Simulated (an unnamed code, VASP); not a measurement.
# H15C19 (amorphous poly(p-phenylene) at 300 K) in two plane-wave programs, part 2 of 2

One calculation is typed for both programs; each brings its own data sets. How far apart do they land? Of the first pair: The structure shown is the start of the unnamed-code relaxation below; VASP solves that cell, so the two are compared at the walk's first step.

VASP 6.6.1 and the unnamed code.

So far. Step 3 (VASP: single point, PBE with D3(BJ), start cell, pair 1): The run ends at a pressure of -3.80 GPa, with forces up to 0.34 eV/Å.

### 4. Side by side

Known differences besides the potentials themselves: fixed occupations in the unnamed code, narrow Gaussian smearing in VASP; the cutoff is 420 eV in the unnamed code and 520 eV in VASP (PREC = Accurate, projectors in real space). Total energies have different zeros and are not compared.

Forces on 10 of the 136 atoms, those with the largest forces and the largest differences (eV/Å; atoms numbered as in POSCAR):

```csv
atom,"unnamed code x, y, z","VASP x, y, z"
C12,"0.111, -0.133, 0.190","0.089, -0.123, 0.161"
C21,"-0.193, -0.047, -0.174","-0.163, -0.041, -0.150"
C60,"0.130, 0.212, 0.063","0.121, 0.175, 0.059"
H81,"0.180, -0.004, -0.315","0.171, -0.004, -0.299"
H84,"-0.201, 0.108, -0.278","-0.191, 0.102, -0.264"
H89,"0.190, -0.168, 0.259","0.180, -0.160, 0.245"
H95,"-0.061, 0.215, 0.281","-0.059, 0.205, 0.268"
H98,"0.082, -0.145, -0.320","0.079, -0.138, -0.303"
H120,"0.093, 0.180, 0.299","0.087, 0.169, 0.281"
H122,"0.357, -0.013, 0.033","0.339, -0.013, 0.031"
```

The forces differ by 14 meV/Å r.m.s., which is 8.7 % of the r.m.s. force of 0.155 eV/Å (both taken over all components).

### 5. The unnamed code: relaxation, PBE with D3(BJ)

This run makes the geometry at which the two programs are then compared.

The structure compared here is the end of the unnamed-code relaxation.

This is the run of step 2 again, met here at its other cell.

### 6. VASP: single point, PBE with D3(BJ), relaxed atoms in a fixed cell, pair 2

The same cell, functional and mesh now go to VASP, with its own data sets.

Contents of INCAR:

```
SYSTEM = H15C19
PREC = Accurate
ENCUT = 600
EDIFF = 1E-06
NELM = 120
ISMEAR = 0
SIGMA = 0.01
LREAL = Auto
ALGO = Normal
GGA = PE
IVDW = 12
NBANDS = 277
LORBIT = 11
LWAVE = .FALSE.
LCHARG = .FALSE.
ISIF = 2
LASPH = .TRUE.
GGA_COMPAT = .FALSE.
EFERMI = MIDGAP
```

Contents of POSCAR:

```
H15C19
1.0
   11.6853200000     -0.1226800000     -0.1098500000
   -0.1226800000     10.5370200000     -0.0831700000
   -0.1098500000     -0.0831700000     11.2958500000
C H
76 60
Direct
    0.4175400000      0.7933700000      0.8257600000
    0.3394800000      0.9017700000      0.8499100000
    0.2821600000      0.9115700000      0.9574600000
    0.2084400000      0.0106100000      0.9799500000
    0.1887200000      0.1049300000      0.8955000000
    0.2467600000      0.0951600000      0.7881100000
    0.3205300000      0.9959300000      0.7660400000
    0.1034900000      0.2037900000      0.9163900000
    0.0767100000      0.2442300000      0.0316400000
    0.9837900000      0.3207800000      0.0522200000
    0.9114000000      0.3594900000      0.9590400000
    0.9460900000      0.3310100000      0.8433900000
    0.0398800000      0.2554200000      0.8225900000
    0.7984000000      0.4135800000      0.9826800000
    0.7329200000      0.4759800000      0.8964800000
    0.6209800000      0.5115100000      0.9181600000
    0.5706500000      0.4903400000      0.0284200000
    0.6373800000      0.4327500000      0.1160300000
    0.7473400000      0.3933400000      0.0926500000
    0.4523300000      0.5275300000      0.0542600000
    0.4300600000      0.6017900000      0.1550300000
    0.3199400000      0.6418100000      0.1778100000
    0.2263500000      0.6074200000      0.1029700000
    0.2482800000      0.5271600000      0.0055900000
    0.3588900000      0.4893500000      0.9811000000
    0.1120500000      0.6612900000      0.1216200000
    0.0318500000      0.6681100000      0.0276600000
    0.9286500000      0.7291400000      0.0410100000
    0.9017900000      0.7905500000      0.1478000000
    0.9796200000      0.7800600000      0.2434400000
[... 100 atom lines left out ...]
    0.9042100000      0.2900700000      0.3400200000
    0.7337200000      0.2160400000      0.6656400000
    0.6196700000      0.4082800000      0.6394300000
    0.8539000000      0.0378300000      0.4755200000
    0.9042000000      0.0963700000      0.6144600000
    0.9813600000      0.1323600000      0.4840400000
```

Contents of KPOINTS:

```
Automatic mesh
0
Gamma
1 1 1
0 0 0
```

PAW data sets: C and H (PBE family, release 64).

Run with:

```sh
export OMP_NUM_THREADS=3
mpirun -np 1 vasp_gam
```

Numbers of over 12 decimals in the logs are rounded to 6 here.

What it wrote:

```text
[... set-up lines as in an earlier step ...]
 entering main loop
       N       E                     dE             d eps       ncg     rms          rms(c)
DAV:   1     0.269394609010E+04    0.26939E+04   -0.20228E+05   554   0.136E+03
DAV:   2    -0.653246497733E+03   -0.33472E+04   -0.31491E+04   703   0.297E+02
DAV:   3    -0.979187035795E+03   -0.32594E+03   -0.32205E+03   692   0.933E+01
DAV:   4    -0.988187679592E+03   -0.90006E+01   -0.89687E+01   700   0.175E+01
[...]
DAV:  15    -0.906493711372E+03    0.92683E-05   -0.51860E-05   660   0.183E-02    0.100E-02
DAV:  16    -0.906493708638E+03    0.27341E-05   -0.17078E-05   660   0.121E-02    0.546E-03
DAV:  17    -0.906493709129E+03   -0.49049E-06   -0.64683E-06   740   0.838E-03
   1 F= -.91663516E+03 E0= -.91663516E+03  d E =0.000000E+00
```

From OUTCAR (step 6):

```text
  FREE ENERGIE OF THE ION-ELECTRON SYSTEM (eV)
  ---------------------------------------------------
  free  energy   TOTEN  =      -916.6351620610 eV

  energy  without entropy=     -916.6351620610  energy(sigma->0) =     -916.63516206
```

The run ends at a pressure of -0.22 GPa, with forces up to 0.050 eV/Å.

### 7. Comparison

What differs besides the data sets and the points named for the pairs above, as far as they apply: the cutoff is 420 eV in the unnamed code and 600 eV in VASP (PREC = Accurate, projectors in real space). Total energies have different zeros and are not compared.

Compared:

```
              quantity  unnamed  VASP  difference
        pressure (GPa)   -0.19  -0.22       +0.03
gap on the k mesh (eV)   2.698  2.697      +0.001
```

The largest component of a force difference here is 39 meV/Å. A gap on the mesh is an upper bound, since the band edges may lie between its points.

### 8. Summary of results

```yaml
r_m_s_force_difference_single_point_pbe_with_d3_bj_start_cell_pair_1: 14 meV/Å
r_m_s_force_difference_single_point_pbe_with_d3_bj_relaxed_atoms_in_a_fixed_cell_pair_2: 14 meV/Å
```

**Reading.** The r.m.s. force difference is 14 meV/Å (single point, PBE with D3(BJ), relaxed atoms in a fixed cell, pair 2), beyond the 12 meV/Å picked in this series as the mark of a large difference. What causes the difference of the single point, PBE with D3(BJ), start cell, pair 1 pair stays open here. What causes the difference of the single point, PBE with D3(BJ), relaxed atoms in a fixed cell, pair 2 pair stays open here. Such differences can come from data sets, numerical settings and the points named under the comparisons, not from the functional's error against experiment.

[Lines on the potential files, build, host, timing and source positions are cut from VASP's logs without a mark.]

[Logs are printed without paths, hosts, clocks, repeated set-up lines and the standing remarks that a program may print on its own settings, such as how far it seeks lower states.]

[Hosts, paths, dates, database ids (printed as entryN), source tags and the programs' standing remarks are cut or masked in the printed files.]

[VASP runs that did not converge can be left out without a line of their own.]
